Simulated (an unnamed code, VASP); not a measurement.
# Cross-check of Ta (ladder Ta chain) between VASP and the unnamed code, part 2 of 2

Aim: how closely do two programs agree when they are given the same cell, functional and k mesh? The structure shown is the start of the unnamed-code relaxation below; VASP solves that cell, so the two are compared at the walk's first step.

VASP 6.6.1 and the unnamed code.

So far. Step 4 (Comparison): The forces differ by 4.0 meV/Å r.m.s., which is 0.2 % of the r.m.s. force of 2.336 eV/Å (both taken over all components).

In doubt: warnings of the run leave room for a lower electronic state (step 8), so energies may not be the lowest and differences between runs may mislead.

### 6. VASP: single point, RPBE, start cell

Level of this step: RPBE, zero-moment start; plane waves and PAW (Ta_pv) (VASP).

The same cell, functional, mesh and smearing now go to VASP, with its own data sets.

File INCAR:

```
SYSTEM = Ta
PREC = Accurate
ENCUT = 400
EDIFF = 1E-06
NELM = 200
ISMEAR = -1
SIGMA = 0.05
LREAL = .FALSE.
ALGO = Normal
GGA = RP
NBANDS = 18
ISPIN = 2
MAGMOM = -0 -0
LASPH = .TRUE.
LMAXMIX = 4
LORBIT = 11
LWAVE = .FALSE.
LCHARG = .FALSE.
ISIF = 2
GGA_COMPAT = .FALSE.
KPAR = 2
```

File POSCAR:

```
Ta
1.0
    9.0000000000      0.0000000000      0.0000000000
    0.0000000000      7.5000000000      0.0000000000
    0.0000000000      0.0000000000      3.3269000000
Ta
2
Direct
    0.3420888889      0.5000000000      0.0000000000
    0.6579111111      0.5000000000      0.5000000000
```

File KPOINTS:

```
Automatic mesh
0
Gamma
1 1 25
0 0 0
```

Potentials, in the order of the species: Ta_pv (PBE family, release 64).

Run with:

```console
$ mpirun -np 2 vasp_std
```

Numbers of over 12 decimals in the logs are rounded to 6 here.

The program printed:

```text
[banner, memory and clock lines left out]
running    2 mpi-ranks, on    1 nodes
[...]
|                                                                             |
|               ----> ADVICE to this user running VASP <----                  |
|                                                                             |
|     You enforced a specific xc type in the INCAR file but a different       |
|     [... a line on the potential file left out ...]
|     I HOPE YOU KNOW WHAT YOU ARE DOING!                                     |
|                                                                             |

 LDA part: xc-table for (Slater+PW92), standard interpolation
 POSCAR, INCAR and KPOINTS ok, starting setup
[...]
entering main loop
       N       E                     dE             d eps       ncg     rms          rms(c)
DAV:   1     0.790688606663E+02    0.79069E+02   -0.10276E+04  1208   0.756E+02
DAV:   2    -0.904984577563E+01   -0.88119E+02   -0.87081E+02  1272   0.181E+02
DAV:   3    -0.138933212797E+02   -0.48435E+01   -0.46719E+01  1288   0.324E+01
DAV:   4    -0.140681012576E+02   -0.17478E+00   -0.16901E+00  1408   0.512E+00
[...]
DAV:  21    -0.123240990986E+02    0.29640E-05   -0.35548E-05   940   0.269E-02    0.293E-04
DAV:  22    -0.123240973198E+02    0.17788E-05   -0.10909E-05   900   0.131E-02    0.197E-04
DAV:  23    -0.123240969680E+02    0.35177E-06   -0.14557E-06   708   0.480E-03
   1 F= -.12324097E+02 E0= -.12297273E+02  d E =-.536473E-01  mag=    -0.0002
```

OUTCAR, selected parts (step 6):

```text
  Total      -10.3077810     -0.4246555    -14.7821827      0.0000000      0.0000000      0.0000000
  in kB      -73.5414597     -3.0297295   -105.4643374      0.0000000      0.0000000      0.0000000
  external PRESSURE =     -60.6785089 kB  Pullay stress =       0.0000000 kB

 POSITION                                       TOTAL-FORCE (eV/Angst)
 -----------------------------------------------------------------------------------
      3.07880      3.75000      0.00000         3.957379      0.000000      0.000000
      5.92120      3.75000      1.66345        -3.957379      0.000000      0.000000
 -----------------------------------------------------------------------------------
    total drift:                                0.000000     -0.000000      0.000000

  FREE ENERGIE OF THE ION-ELECTRON SYSTEM (eV)
  ---------------------------------------------------
  free  energy   TOTEN  =       -12.3240969680 eV

  energy  without entropy=      -12.2704496467  energy(sigma->0) =      -12.29727331

 magnetization (x)
# of ion       s       p       d       tot
------------------------------------------
    1       -0.000  -0.000  -0.000  -0.000
    2       -0.000  -0.000  -0.000  -0.000
--------------------------------------------------
tot         -0.000  -0.000  -0.000  -0.000

[... 1 part as in an earlier step ...]

[... 2 further parts left out ...]
[key lines of the parts left out:]
E-fermi :  -2.0664
```

### 7. Side by side

What differs besides the data sets and the points named for the pairs above, as far as they apply: the data sets hold 26 valence electrons in the unnamed code (on its default PAW (the set named soft_2) files) and 22 in VASP; the unnamed code makes its cores anew for this functional, VASP keeps those of its PBE data sets. Total energies have different zeros and are not compared.

Forces (eV/Å; atoms numbered as in POSCAR):

```tsv
atom	unnamed code x, y, z	VASP x, y, z
Ta1	2.203, 0.000, 0.000	3.957, 0.000, 0.000
Ta2	-2.203, 0.000, 0.000	-3.957, 0.000, 0.000
```

The forces differ by 1013 meV/Å r.m.s., which is 44.3 % of the r.m.s. force of 2.285 eV/Å (both taken over all components). At the cell compared the moments add up to 5.89 μB in the unnamed code and 0.00 μB in VASP, so unlike magnetic states are compared.

### 8. The unnamed code: relaxation, PBEsol

The two programs are compared at the cell with which this relaxation starts, whose forces are those of its first step.

The structure compared here is the start of the unnamed-code relaxation; VASP solves that cell, so the two are compared at the walk's first step.

File input.yaml:

```yaml
crystal:
  lattice:
    - [9.0, 0.0, 0.0]
    - [0.0, 7.5, 0.0]
    - [0.0, 0.0, 3.3269]
  atoms:
    - { symbol: Ta, position: [0.342088889, 0.5, 0.0], spin: 2.0 }
    - { symbol: Ta, position: [0.657911111, 0.5, 0.5], spin: 2.0 }
magnetization:
  spin_polarized: true
kpoints:
  mp_grid: { grid: [1, 1, 25] }
scf:
  occupations: { method: fermi_dirac, width: 0.05 }
hamiltonian:
  xc: pbesol
relax:
  cell: { fix: [a, b, alpha, beta, gamma] }
  max_steps: 60
```

Run with:

```console
$ dft run input.yaml --threads 4 --pin off --max-ram 8192MiB --backend cpu --events-out ev --progress --plain --runs-dir out
```

The program printed:

```text
[...]
Crystal: 2 atoms, lattice volume = 224.566 Å³
Basis set: ecut = 420 eV, 4429 PW (Γ), exchange–correlation on 128×108×48 points (8 copies of the dense FFT grid, shifted against one another)
Bands: 19, of which v1, the nominal top of the filled ones, is band 13 counted from 1 (12 counted from 0)
Symmetry: 8 space group operations
[...]
0.000000       0.000000       0.008276
  P = ⅓ Tr σ = 0.0424 GPa (0.424 kbar)
--- Relaxed structure (9 steps of the walk, 9 accepted, 1 SCFs on fresh bases) ---
[...]
cell:  # Å, volume = 182.0466 Å³
    - [9.0, 0.0, 0.0]
    - [0.0, 7.5, 0.0]
    - [0.0, 0.0, 2.696986]
  atoms:
    - { symbol: Ta, position: [0.384594, 0.5, 0.0] }
    - { symbol: Ta, position: [0.615406, 0.5, 0.500000] }
[key lines of the parts left out:]
SCF converged after 5 iterations
Magnetization: -0.0000 μB (13.0000 up, 13.0000 down)
Free energy (F): -19606.069402 eV
Fermi energy:    0.851903 eV
```

The job ended after 21 s (4 threads of Arm Neoverse V2, shared host).

### 9. VASP: single point, PBEsol, start cell

The same cell, functional, mesh and smearing now go to VASP, with its own data sets.

Edit INCAR of step 6 so:

```diff
@@ -9,6 +9,6 @@
 ALGO = Normal
-GGA = RP
+GGA = PS
 NBANDS = 18
 ISPIN = 2
-MAGMOM = -0 -0
+MAGMOM = 0 0
 LASPH = .TRUE.
```

POSCAR is that of step 6.

KPOINTS is that of step 6.

Run with:

```console
$ mpirun -np 2 vasp_std
```

The program printed:

```text
[banner, memory and clock lines left out]
running    2 mpi-ranks, on    1 nodes
[...]
[... a notice as in an earlier step ...]

 LDA part: xc-table for (Slater+PW92), standard interpolation
 POSCAR, INCAR and KPOINTS ok, starting setup
[...]
entering main loop
       N       E                     dE             d eps       ncg     rms          rms(c)
DAV:   1     0.776635815972E+02    0.77664E+02   -0.10282E+04  1216   0.756E+02
DAV:   2    -0.101587204614E+02   -0.87822E+02   -0.86833E+02  1272   0.181E+02
DAV:   3    -0.149350431018E+02   -0.47763E+01   -0.46076E+01  1280   0.322E+01
DAV:   4    -0.151167192672E+02   -0.18168E+00   -0.17310E+00  1384   0.512E+00
[...]
DAV:  15    -0.131402355162E+02   -0.11737E-04   -0.48289E-06   970   0.831E-03    0.201E-03
DAV:  16    -0.131402400791E+02   -0.45629E-05   -0.36324E-06   912   0.732E-03    0.165E-03
DAV:  17    -0.131402404815E+02   -0.40234E-06   -0.31387E-07   708   0.234E-03
   1 F= -.13140240E+02 E0= -.13112816E+02  d E =-.548497E-01  mag=    -0.0000
```

From OUTCAR (step 9):

```text
  Total      -11.0947019     -0.4471854    -16.3736733      0.0000000      0.0000000      0.0000000
  in kB      -79.1557926     -3.1904702   -116.8189187      0.0000000      0.0000000      0.0000000
  external PRESSURE =     -66.3883938 kB  Pullay stress =       0.0000000 kB

 POSITION                                       TOTAL-FORCE (eV/Angst)
 -----------------------------------------------------------------------------------
      3.07880      3.75000      0.00000         4.224181      0.000000      0.000000
      5.92120      3.75000      1.66345        -4.224181      0.000000      0.000000
 -----------------------------------------------------------------------------------
    total drift:                                0.000000     -0.000000      0.000000

  FREE ENERGIE OF THE ION-ELECTRON SYSTEM (eV)
  ---------------------------------------------------
  free  energy   TOTEN  =       -13.1402404815 eV

  energy  without entropy=      -13.0853908137  energy(sigma->0) =      -13.11281565

 magnetization (x)
# of ion       s       p       d       tot
------------------------------------------
    1       -0.000   0.000  -0.000  -0.000
    2       -0.000   0.000  -0.000  -0.000
--------------------------------------------------
tot         -0.000   0.000  -0.000  -0.000

[... 2 parts as in an earlier step ...]

[... 1 further part left out ...]
[key lines of the parts left out:]
E-fermi :  -2.2664
```

### 10. Comparison

What differs besides the data sets and the points named for the pairs above, as far as they apply: the data sets hold 26 valence electrons in the unnamed code (on its default PAW (the set named soft_2) files) and 22 in VASP. Total energies have different zeros and are not compared.

Forces (eV/Å; atoms numbered as in POSCAR):

```tsv
atom	unnamed code x, y, z	VASP x, y, z
Ta1	2.538, 0.000, 0.000	4.224, 0.000, 0.000
Ta2	-2.538, 0.000, 0.000	-4.224, 0.000, 0.000
```

The forces differ by 974 meV/Å r.m.s., which is 39.9 % of the r.m.s. force of 2.439 eV/Å (both taken over all components). At the cell compared the moments add up to 5.78 μB in the unnamed code and 0.00 μB in VASP, so unlike magnetic states are compared.

### 11. Outcome

```json
{
 "r.m.s. force difference (single point, PBE, start cell)": "0.17 % of the r.m.s. force",
 "r.m.s. force difference (single point, RPBE, start cell)": "44 % of the r.m.s. force",
 "r.m.s. force difference (single point, PBEsol, start cell)": "40 % of the r.m.s. force"
}
```

In words: The r.m.s. force difference is 44 % of the r.m.s. force (single point, RPBE, start cell), beyond the 3 % picked in this series as the mark of a large difference. The data sets hold unlike numbers of valence electrons (26 in the unnamed code and 22 in VASP), so part of the differences may come from the potentials. The single point, RPBE, start cell pair compares unlike magnetic states, so its differences don't measure the programs. What causes the difference of the single point, RPBE, start cell pair stays open here. The single point, PBEsol, start cell pair compares unlike magnetic states, so its differences don't measure the programs. What causes the difference of the single point, PBEsol, start cell pair stays open here. 5 further pairs of this series are not shown here. Such differences can come from data sets, numerical settings and the points named under the comparisons, not from the functional's error against experiment.

[Lines on the potential files, build, host, timing and source positions are cut from VASP's logs without a mark.]

[Logs are printed without paths, hosts, clocks, repeated set-up lines and the standing remarks that a program may print on its own settings, such as how far it seeks lower states.]

[Hosts, paths, dates, database ids (printed as entryN), source tags and the programs' standing remarks are cut or masked in the printed files.]

[VASP runs that did not converge can be left out without a line of their own.]
